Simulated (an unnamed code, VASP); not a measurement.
# GeF2 in two plane-wave programs

Aim: how closely do two programs agree when they are given the same cell, functional and k mesh? The cell is generated by rule, not measured, and may not be a known phase. The two relaxations start from unlike cells of this crystal (the structure described is the unnamed code's start), so only their ends are compared.

Calculated with the unnamed code; plane waves, with VASP 6.6.1 beside it; PBEsol.

## (1) The starting structure

Symmetry: P-3m1, No. 164, trigonal system. Conventional cell: a = 3.534 Å, b = 3.534 Å, c = 4.956 Å, α = 90.00°, β = 90.00°, γ = 120.00°. Ge has 6 F at 2.26 Å nearest. F has 3 Ge at 2.26 Å nearest. Farther neighbours and most contacts between anions are not listed.

## (2) VASP: relaxation of cell and atoms, PBEsol, pair 1

The relaxed volume is the usual yardstick between codes: in a stiff, nearly cubic crystal its relative difference is about their pressure difference at one cell divided by the bulk modulus.

Lines of VASP's logs that name or quote its potential files are left out.

File INCAR:

```
SYSTEM = GeF2
PREC = Accurate
ENCUT = 600
EDIFF = 1E-07
NELM = 120
ISMEAR = 0
SIGMA = 0.02
LREAL = .FALSE.
ALGO = Normal
GGA = PS
NBANDS = 20
LORBIT = 11
LWAVE = .FALSE.
LCHARG = .FALSE.
ISIF = 3
IBRION = 2
NSW = 80
EDIFFG = -0.005
LASPH = .TRUE.
GGA_COMPAT = .FALSE.
NELMIN = 4
EFERMI = MIDGAP
KPAR = 2
```

File POSCAR:

```
GeF2
1.0
    3.5391393760      0.0000000000      0.0000000000
   -1.7695696880      3.0649845941      0.0000000000
    0.0000000000      0.0000000000      4.3787044841
Ge F
1 2
Direct
    0.0000000000      0.0000000000      0.0000000000
    0.3333333333      0.6666666667      0.2208386655
    0.6666666667      0.3333333333      0.7791613345
```

File KPOINTS:

```
Automatic mesh
0
Gamma
9 9 6
0 0 0
```

Potentials, in the order of the species: Ge_d and F (PBE family, release 64).

Command:

```console
$ mpirun -np 2 vasp_std
```

Numbers of over 12 decimals in the logs are rounded to 6 here.

Output:

```text
[banner, memory and clock lines left out]
running    2 mpi-ranks, on    1 nodes
 distrk:  each k-point on    1 cores,    2 groups
 distr:  one band on    1 cores,    1 groups

 POSCAR found type information on POSCAR GeF
 POSCAR found :  2 types and       3 ions
|                                                                             |
|               ----> ADVICE to this user running VASP <----                  |
|                                                                             |
|     You enforced a specific xc type in the INCAR file but a different       |
|     [... a line on the potential file left out ...]
|     I HOPE YOU KNOW WHAT YOU ARE DOING!                                     |
|                                                                             |

 LDA part: xc-table for (Slater+PW92), standard interpolation
 POSCAR, INCAR and KPOINTS ok, starting setup
 FFT: planning ... GRIDC
 FFT: planning ... GRID_SOFT
 FFT: planning ... GRID
 WAVECAR not read
 entering main loop
       N       E                     dE             d eps       ncg     rms          rms(c)
DAV:   1     0.283974253062E+03    0.28397E+03   -0.16322E+04  3048   0.333E+03
DAV:   2     0.226798875042E+02   -0.26129E+03   -0.24830E+03  2680   0.785E+02
DAV:   3    -0.143381066838E+02   -0.37018E+02   -0.36743E+02  2836   0.168E+02
DAV:   4    -0.156946952108E+02   -0.13566E+01   -0.13559E+01  2712   0.351E+01
DAV:   5    -0.157199792599E+02   -0.25284E-01   -0.25283E-01  2728   0.539E+00    0.675E+00
DAV:   6    -0.143560807577E+02    0.13639E+01   -0.68242E+00  3512   0.312E+01    0.262E+00
DAV:   7    -0.143304653326E+02    0.25615E-01   -0.30927E-01  2568   0.409E+00    0.139E+00
DAV:   8    -0.143193678368E+02    0.11097E-01   -0.78987E-02  3000   0.325E+00    0.363E-01
DAV:   9    -0.143182324661E+02    0.11354E-02   -0.10885E-02  3448   0.108E+00    0.937E-02
DAV:  10    -0.143188485508E+02   -0.61608E-03   -0.85176E-04  2660   0.402E-01    0.361E-02
DAV:  11    -0.143188686629E+02   -0.20112E-04   -0.79435E-05  2764   0.105E-01    0.708E-03
DAV:  12    -0.143188727292E+02   -0.40664E-05   -0.75006E-06  2688   0.286E-02    0.189E-03
DAV:  13    -0.143188730589E+02   -0.32970E-06   -0.74228E-07  2700   0.778E-03    0.659E-04
DAV:  14    -0.143188730529E+02    0.60049E-08   -0.10618E-07  2148   0.713E-03
   1 F= -.14318873E+02 E0= -.14318873E+02  d E =-.143189E+02
 curvature:   0.00 expect dE= 0.000E+00 dE for cont linesearch  0.000E+00
 trial: gam= 0.00000 g(F)=  0.707E-07 g(S)=  0.236E-04 ort = 0.000E+00 (trialstep = 0.100E+01)
 search vector abs. value=  0.236E-04
 bond charge predicted
       N       E                     dE             d eps       ncg     rms          rms(c)
DAV:   1    -0.143191679577E+02   -0.29490E-03   -0.50444E-03  3152   0.104E+00    0.126E-01
DAV:   2    -0.143189285399E+02    0.23942E-03   -0.99486E-04  2784   0.295E-01    0.392E-02
DAV:   3    -0.143188979123E+02    0.30628E-04   -0.49480E-05  3124   0.150E-01    0.219E-02
DAV:   4    -0.143188853693E+02    0.12543E-04   -0.20404E-05  2796   0.961E-02    0.366E-03
DAV:   5    -0.143188849709E+02    0.39845E-06   -0.35449E-06  3728   0.328E-02    0.174E-03
DAV:   6    -0.143188848066E+02    0.16425E-06   -0.20023E-07  1832   0.657E-03    0.586E-04
DAV:   7    -0.143188847507E+02    0.55873E-07   -0.17320E-08  1304   0.158E-03
   2 F= -.14318885E+02 E0= -.14318885E+02  d E =-.116978E-04
 trial-energy change:   -0.000012  1 .order   -0.000011   -0.000024    0.000001
 step:   0.9622(harm=  0.9622)  dis= 0.00004  next Energy=   -14.318884 (dE=-0.114E-04)
 bond charge predicted
       N       E                     dE             d eps       ncg     rms          rms(c)
DAV:   1    -0.143188852005E+02   -0.39385E-06   -0.73561E-06  3148   0.394E-02    0.476E-03
DAV:   2    -0.143188848543E+02    0.34612E-06   -0.14138E-06  2504   0.112E-02    0.149E-03
DAV:   3    -0.143188848047E+02    0.49616E-07   -0.57815E-08  1288   0.575E-03    0.835E-04
DAV:   4    -0.143188847869E+02    0.17860E-07   -0.36773E-08  1264   0.363E-03
   3 F= -.14318885E+02 E0= -.14318885E+02  d E =-.117339E-04
 curvature:  -0.48 expect dE=-0.117E-05 dE for cont linesearch -0.379E-07
 trial: gam= 0.04484 g(F)=  0.215E-05 g(S)=  0.277E-06 ort = 0.137E-05 (trialstep = 0.992E+00)
 search vector abs. value=  0.260E-05
 reached required accuracy - stopping structural energy minimisation
```

Parts of OUTCAR (step 2):

```text
ion  position               nearest neighbor table
   1  0.000  0.000  0.000-   2 2.26   3 2.26   3 2.26   2 2.26   3 2.26   2 2.26
   2  0.333  0.667  0.221-   1 2.26   1 2.26   1 2.26
   3  0.667  0.333  0.779-   1 2.26   1 2.26   1 2.26

  LATTYP: Found a hexagonal cell.
 ALAT       =     3.5391393760
 C/A-ratio  =     1.2372229570

 Subroutine GETGRP returns: Found 12 space group operations
 (whereof 12 operations were pure point group operations)

The static configuration has the point symmetry D_3d.

 Found     62 irreducible k-points:

   k-points           NKPTS =     62   k-points in BZ     NKDIM =     62   number of bands    NBANDS=     20

   dimension x,y,z NGX =    28 NGY =   28 NGZ =   36
   dimension x,y,z NGXF=    56 NGYF=   56 NGZF=   72

   ENCUT  =  600.0 eV  44.10 Ry    6.64 a.u.   7.07  7.07  8.75*2*pi/ulx,y,z

   NELECT =      28.0000    total number of electrons

 k-points in reciprocal lattice and weights: Automatic mesh
   0.00000000  0.00000000  0.00000000       0.002
   0.11111111 -0.00000000  0.00000000       0.012
   0.22222222  0.00000000  0.00000000       0.012
   0.33333333  0.00000000  0.00000000       0.012
   0.44444444  0.00000000  0.00000000       0.012
   0.11111111  0.11111111  0.00000000       0.012
   0.22222222  0.11111111  0.00000000       0.025
   0.33333333  0.11111111  0.00000000       0.025
   0.44444444  0.11111111  0.00000000       0.012
[...]
0.33333333  0.22222222  0.50000000       0.025
   0.33333333  0.33333333  0.50000000       0.004

 average (electrostatic) potential at core
       1 -77.4167       2 -77.5796       3 -77.5796

 E-fermi :   1.8636

 k-point     1 :       0.0000    0.0000    0.0000
  band No.  band energies     occupation
    ...
     10      -3.0270      2.00000
     11      -2.8454      2.00000
     12      -2.8454      2.00000
     13      -1.8579      2.00000
     14      -1.8337      2.00000
     15       3.9983      0.00000
     16       7.1978      0.00000
     17       7.1978      0.00000
     18       9.6487      0.00000
     19      14.3499      0.00000
    ...

 k-point     2 :       0.1111   -0.0000    0.0000
  band No.  band energies     occupation
    ...
     10      -3.2579      2.00000
     11      -2.8981      2.00000
     12      -2.6856      2.00000
     13      -1.8503      2.00000
     14      -1.3355      2.00000
     15       4.2432      0.00000
     16       6.6825      0.00000
     17       7.3003      0.00000
     18       9.9229      0.00000
     19      13.9570      0.00000
    ...

 k-point     3 :       0.2222    0.0000    0.0000
  band No.  band energies     occupation
    ...
     10      -3.5736      2.00000
     11      -2.9759      2.00000
     12      -2.5455      2.00000
     13      -1.9249      2.00000
     14      -0.5051      2.00000
     15       4.7728      0.00000
     16       5.9428      0.00000
     17       7.5471      0.00000
     18      10.2561      0.00000
     19      12.4197      0.00000
    ...

  Total        0.0022002      0.0022002     -0.0027500      0.0000000      0.0000000      0.0000000
  in kB        0.0741507      0.0741507     -0.0926812      0.0000000      0.0000000      0.0000000
  external PRESSURE =       0.0185401 kB  Pullay stress =       0.0000000 kB

  energy-cutoff  :      600.00
  volume of cell :       47.54
      direct lattice vectors                 reciprocal lattice vectors
     3.540615893  0.000000000  0.000000000     0.282436737  0.163064927  0.000000000
    -1.770307947  3.066263295  0.000000000     0.000000000  0.326129854  0.000000000
     0.000000000 -0.000000000  4.378938379     0.000000000  0.000000000  0.228365853

 POSITION                                       TOTAL-FORCE (eV/Angst)
 -----------------------------------------------------------------------------------
      0.00000      0.00000      0.00000         0.000000      0.000000     -0.000000
     -0.00000      2.04418      0.96708        -0.000000      0.000000     -0.004719
      1.77031      1.02209      3.41186        -0.000000     -0.000000      0.004719
 -----------------------------------------------------------------------------------
    total drift:                                0.000000     -0.000000      0.000000

  FREE ENERGIE OF THE ION-ELECTRON SYSTEM (eV)
  ---------------------------------------------------
  free  energy   TOTEN  =       -14.3188847869 eV

  energy  without entropy=      -14.3188847869  energy(sigma->0) =      -14.31888479

 reached required accuracy - stopping structural energy minimisation

 total charge
# of ion       s       p       d       tot
------------------------------------------
    1        1.467   0.415  10.050  11.932
    2        1.740   4.298   0.000   6.038
    3        1.740   4.298   0.000   6.038
--------------------------------------------------
tot          4.947   9.010  10.050  24.007

[... 3 further parts left out ...]
```

The run keeps the 12 symmetry operations of its start, so it cannot find a distortion of lower symmetry.

## (3) the unnamed code: relaxation of cell and atoms, PBEsol, pair 1

The unnamed code runs on its default PAW (the set named soft_2) files.

Its own start cell and the same functional, mesh and smearing now go to the unnamed code, which takes its cutoff from its data sets.

File input.yaml:

```yaml
crystal:
  lattice:
    - [3.5335276937, 0.0, 0.0]
    - [-1.7667638469, 3.0601247477, 0.0]
    - [0.0, 0.0, 4.9562459856]
  atoms:
    - { symbol: Ge, position: [0.0, 0.0, 0.0] }
    - { symbol: F, position: [0.3333333333, 0.6666666667, 0.1965459988] }
    - { symbol: F, position: [0.6666666667, 0.3333333333, 0.8034540012] }
kpoints:
  mp_grid: { grid: [9, 9, 6] }
hamiltonian:
  xc: pbesol
scf:
  occupations: { method: gaussian, width: 0.02 }
output:
  forces: true
  stress: true
  eigenvalues: true
  write_density: true
  write_potential: true
  elf: true
  volumetric_format: npy
relax:
  adjacent_minimum: "off"
  f_tol: 0.005
  max_steps: 80
  cell: { stress_tol: 0.05 }
```

Command:

```console
$ dft run input.yaml --threads 4 --pin off --max-ram 7168MiB --backend cpu --events-out ev --progress --plain --runs-dir out
```

Output:

```text
Engine: dft, x86_64-unknown-linux-gnu
Pseudopotentials: kind: paw
Pseudopotential: Ge, paw, valence charge 14, recommended cutoff 420 eV (normal), Ge.paw
Pseudopotential: F, paw, valence charge 7, recommended cutoff 420 eV (normal), F.paw
Functional definition: PBEsol
  exchange = pbesol_x
  correlation = pbesol_c
Crystal: 3 atoms, lattice volume = 53.592 Å³
Basis set: ecut = 420 eV, 1043 PW (Γ), exchange–correlation on 48×48×72 points (8 copies of the dense FFT grid, shifted against one another)
Bands: 18, of which v1, the nominal top of the filled ones, is band 14 counted from 1 (13 counted from 0)
Symmetry: 12 space group operations
Space group: P-3m1 (ITA 164), of the structure as read, at distance tolerance 3.8e-5 Å
k-points: 62 of 486
Non-local potential: Ge, projectors of the file, l = 0: 2, l = 1: 2, l = 2: 3, l = 3: 1
Non-local potential: F, projectors of the file, l = 0: 2, l = 1: 2, l = 2: 1
PAW form: soft (Blöchl's): semilocal exchange-correlation on the pseudo side does not see the compensation charge
PAW frozen core: Ge, regenerated for the run's functional, and the local potential with it (the file was generated under x = pbe(κ = 0.804, μ = 0.219515), c = pbe(β = 0.066725))
PAW frozen core: F, regenerated for the run's functional, and the local potential with it (the file was generated under x = pbe(κ = 0.804, μ = 0.219515), c = pbe(β = 0.066725))
PAW one-centre angular grid: Ge, 590 points (default); XC on 64 Gauss nodes
PAW one-centre angular grid: F, 110 points (default); XC on 64 Gauss nodes
Initial density: superposition of atomic densities (neutral atoms: chi_scale 0, normalization atom), corrected by the library's trained network
Initial wavefunctions: pseudopotential atomic-orbital guess
Functional: x = pbesol(κ = 0.804, μ = 0.123457), c = pbesol(β = 0.046)
SCF iter   1: F=—  HF=-5854.247321 eV  |F-HF|=—  |Δ(HF+E_count)|=         —  Δρ=8.74e-3  dr2=2.25e-2  ethr=1.77e-3  ⟨swp⟩=6.1  Hψ=5263  notcnv=0
preconditioner: auto → Resta (q_TF=auto, 2.449 Å⁻¹)  ε∞=2.8  [insulator: Δε(μ)=2.155 eV  Ē_g=19.932 eV  σ=0.020 eV  W_gap=1.00  n_scr=20 (ndim 8)  ℏωp=26.8 eV  f_vac=0.289  D(μ)=0.00/eV (n_scr^D=0)  ε∞_Penn≈2.8]
SCF iter   2: F=—  HF=-5854.243113 eV  |F-HF|=—  |Δ(HF+E_count)|=   4.21e-3  Δρ=2.63e-3  dr2=2.03e-3  ethr=8.05e-5  ⟨swp⟩=2.0  Hψ=2263  notcnv=0
SCF iter   3: F=—  HF=-5854.243078 eV  |F-HF|=—  |Δ(HF+E_count)|=   3.55e-5  Δρ=1.14e-3  dr2=3.10e-4  ethr=7.26e-6  ⟨swp⟩=2.0  Hψ=1732  notcnv=0
SCF iter   4: F=—  HF=-5854.243617 eV  |F-HF|=—  |Δ(HF+E_count)|=   5.39e-4  Δρ=1.57e-4  dr2=1.54e-5  ethr=1.11e-6  ⟨swp⟩=2.0  Hψ=1798  notcnv=0
SCF iter   5: F=—  HF=-5854.243613 eV  |F-HF|=—  |Δ(HF+E_count)|=   3.53e-6  Δρ=7.68e-5  dr2=2.98e-6  ethr=5.48e-8  ⟨swp⟩=2.0  Hψ=1978  notcnv=0
SCF iter   6: F=—  HF=-5854.243622 eV  |F-HF|=—  |Δ(HF+E_count)|=   8.28e-6  Δρ=1.31e-5  dr2=1.16e-7  ethr=1.06e-8  ⟨swp⟩=2.0  Hψ=1984  notcnv=0
SCF iter   7: F=-5854.243622 eV  HF=-5854.243622 eV  |F-HF|=3.09e-9  |Δ(HF+E_count)|=   1.70e-7  Δρ=2.81e-6  dr2=4.35e-9  ethr=3.57e-10  ⟨swp⟩=8.9  Hψ=7923  notcnv=0
SCF 1 converged in 7 iterations: F = -5854.243622 eV  dr2 = 4.35e-9
  greatest PAW one-centre occupation: 0.999 electrons in one spin orbital (limit 2), on the Ge atom at site 0 (counted from 0), in its partial waves of l = 2
relax step   1: F+E_penalty+E_count = -5854.24362183 eV  Δ(F+E_penalty+E_count) = +0.000e0 eV  max|allowed force component| = 1.527e-3 eV/Å  Δτ_max = 0.0000 Å  P = +0.045 GPa  Ω = 53.592 Å³  (7 SCF iters, dr2 threshold 1.00e-7 eV, accepted)
[...]
relax step   2: F+E_penalty+E_count = -5854.24356319 eV  Δ(F+E_penalty+E_count) = +5.864e-5 eV  max|allowed force component| = 7.010e-4 eV/Å  Δτ_max = 0.0013 Å  P = -0.002 GPa  Ω = 53.627 Å³  energy of the carried Pulay correction = -9.454e-5 eV  (5 SCF iters, dr2 threshold 1.90e-8 eV, accepted)
[...]
relax step   3: F+E_penalty+E_count = -5854.24361421 eV  Δ(F+E_penalty+E_count) = -5.102e-5 eV  max|allowed force component| = 6.747e-4 eV/Å  Δτ_max = 0.0000 Å  P = +0.002 GPa  Ω = 53.627 Å³  stress off target by 3.59e-2 GPa  SCF on the basis re-selected at this cell (its energy is not comparable with the rows above)  (5 SCF iters)
basis re-selected at this cell: Δ(F+E_penalty+E_count) = -5.102e-5 eV, ΔP = +0.004 GPa vs the last step (what re-selecting the basis moved, of the pressure what is left beyond the Pulay correction that the steps carried, after the strain that the cell walked since its last selection, with what the two solves' SCF thresholds leave and, on support functions, any second-order correction that the steps lacked; it is no m [...]
SCF converged after 5 iterations
Free energy (F): -5854.243614 eV
Harris-Foulkes:  -5854.243614 eV  (|F-HF|=1.09e-11)
Internal energy: -5854.243614 eV  (E = F + TS)
E sigma→0 (E₀):  -5854.243614 eV
Fermi energy:    3.562505 eV
--- Per-component energies (eV) ---
  E_band       = -313.005686
  E_kinetic    = 518.473813
  E_local      = -4274.030201  (includes V_loc(G=0)·N_el)
  E_nonlocal   = 559.729708
  E_hartree    = 1787.688297
  E_xc         = -230.923498
  E_vxc        = -265.389598  (∫ρ·V_xc dr)
  E_paw        = -2356.645167  (= ΣΔE_a)
  E_vpaw       = -427.170510  (= ΣTr[D̂ρ^β])
  E_aug_tail   = 0.004568  (compensation charges beyond the density's cutoff)
  E_ewald      = -1859.543956
  E_core_change = 1.002821  (= ΣΔE_core)
  E_smearing   = -0.000000  (= −TS)
  E_closure    = -0.000000  (closes the sum)
  Σ components = -5854.243614   (vs F -5854.243614, Δ=0.00e0)
--- Forces (eV/Å), atoms counted from 1 ---
  atom   1  Ge     0.00000000     0.00000000     0.00000000
  atom   2  F      0.00000000     0.00000000    -0.00067470
  atom   3  F      0.00000000     0.00000000     0.00067470
  max |Σ_I F_I| component: 1.85e-17 eV/Å
--- Stress (GPa, compression-positive) ---
        0.021039      -0.000000       0.000000
       -0.000000       0.021039      -0.000000
        0.000000      -0.000000      -0.035946
  P = ⅓ Tr σ = 0.0020 GPa (0.020 kbar)
--- Band table (eV; the first three rows and the last of 62) ---
  k-point 0: bands = [... 10 lower, -1.2340, -1.2340, -0.3940, 0.0513, 5.3306, 8.8388, 8.8388, 10.1623]
  k-point 1: bands = [... 10 lower, -1.2375, -1.2375, -0.5556, 0.2459, 5.1528, 8.8357, 8.8357, 10.6167]
  k-point 2: bands = [... 10 lower, -1.2459, -1.2459, -0.7489, 0.5080, 4.8316, 8.8295, 8.8295, 11.7035]
  k-point 61: bands = [... 10 lower, -1.7624, -0.5167, -0.5167, 2.4425, 7.2306, 8.1418, 8.1418, 12.8754]
--- Relaxed structure (2 steps of the walk, 2 accepted, 1 SCFs on fresh bases) ---
  F+E_penalty+E_count = -5854.24361421 eV   max|allowed force component| = 6.747e-4 eV/Å   (the final SCF, on the basis selected at the relaxed cell)
  cell:  # Å, volume = 53.6272 Å³
    - [3.536020, 2.8887888301857362e-11, 0]
    - [-1.768010, 3.062283, 0]
    - [0, 0, 4.952507]
  atoms:
    - { symbol: Ge, position: [0, 0, 0] }
    - { symbol: F, position: [0.333333, 0.666667, 0.196281] }
    - { symbol: F, position: [0.666667, 0.333333, 0.803719] }
```

The job ended after 3 s (4 threads of AMD EPYC 7R13 (Zen 3), shared host; peak memory 0.42 GiB).

## (4) Differences

Known differences besides the potentials themselves: the cutoff is 420 eV in the unnamed code and 600 eV in VASP; the unnamed code makes its cores anew for this functional, VASP keeps those of its PBE data sets; the unnamed code adds a Pulay correction to the stress that steers its cell, VASP none. Total energies have different zeros and are not compared.

The two programs side by side:

```csv
quantity,unnamed code,VASP,difference
volume (Å³),53.63,47.54,+12.80 %
"edge a after relaxation, in the typed setting (Å)",3.536,3.541,-0.13 %
"edge c after relaxation, in the typed setting (Å)",4.952,4.379,+13.10 %
```

[end of part 1 of 2]

[Lines on the potential files, build, host, timing and source positions are cut from VASP's logs without a mark.]

[Logs are printed without paths, hosts, clocks, repeated set-up lines and the standing remarks that a program may print on its own settings, such as how far it seeks lower states.]

[Hosts, paths, dates, database ids (printed as entryN), source tags and the programs' standing remarks are cut or masked in the printed files.]

[VASP runs that did not converge can be left out without a line of their own.]
